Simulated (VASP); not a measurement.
OSZICAR of a VASP run on PbI₂ (1T layered):

OSZICAR:
```
       N       E                     dE             d eps       ncg     rms          rms(c)
DAV:   1    -0.468391891191E+04   -0.46839E+04   -0.11094E+04   144   0.117E+03
DAV:   2    -0.489195487053E+04   -0.20804E+03   -0.20396E+03   188   0.307E+02
DAV:   3    -0.490993855807E+04   -0.17984E+02   -0.17897E+02   156   0.105E+02
DAV:   4    -0.491063883469E+04   -0.70028E+00   -0.69967E+00   180   0.271E+01
DAV:   5    -0.103361727387E+02    0.49003E+04   -0.16622E+01   184   0.515E+01    0.702E+00
DAV:   6    -0.101717659112E+02    0.16441E+00   -0.13300E+00   148   0.901E+00    0.477E+00
DAV:   7    -0.101835541214E+02   -0.11788E-01   -0.37637E-01   200   0.314E+00    0.393E+00
DAV:   8    -0.101889223474E+02   -0.53682E-02   -0.23394E-02   164   0.858E-01    0.243E+00
DAV:   9    -0.101874167467E+02    0.15056E-02   -0.23695E-03   152   0.393E-01    0.141E+00
DAV:  10    -0.101871834687E+02    0.23328E-03   -0.15249E-03   144   0.239E-01    0.756E-01
DAV:  11    -0.101872710736E+02   -0.87605E-04   -0.36723E-04   154   0.124E-01    0.398E-01
DAV:  12    -0.101873340395E+02   -0.62966E-04   -0.85225E-05   156   0.700E-02    0.218E-01
DAV:  13    -0.101873757689E+02   -0.41729E-04   -0.38318E-05   164   0.479E-02    0.123E-01
DAV:  14    -0.101874011168E+02   -0.25348E-04   -0.15087E-05   148   0.304E-02    0.697E-02
DAV:  15    -0.101874147734E+02   -0.13657E-04   -0.56766E-06   144   0.196E-02    0.396E-02
DAV:  16    -0.101874216856E+02   -0.69122E-05   -0.21914E-06   120   0.125E-02    0.226E-02
DAV:  17    -0.101874250817E+02   -0.33961E-05   -0.12255E-06   112   0.881E-03    0.131E-02
DAV:  18    -0.101874267023E+02   -0.16206E-05   -0.54069E-07   112   0.567E-03    0.780E-03
DAV:  19    -0.101874274705E+02   -0.76820E-06   -0.25767E-07    78   0.419E-03
   1 F= -.10187427E+02 E0= -.10187427E+02  d E =-.995749E-18
```

### Question
Which electronic solver shows in the log?

### Answer
It is blocked Davidson (ALGO = Normal, or the opening steps of other solvers). The INCAR had ALGO = Normal.

### Question
Can the final energy be trusted as converged?

### Answer
The run converged. It stopped with EDIFF = 1E-6, NELM = 100 (HSE06 screened hybrid, plane waves, VASP's PBE PAW potentials (set 64)).

The compound is PbI2 in the 1T layered structure. The cell was not relaxed at this level. The k-mesh is coarse (spacing up to 0.80 per Å, 2π included), so the numbers may not be converged in it.
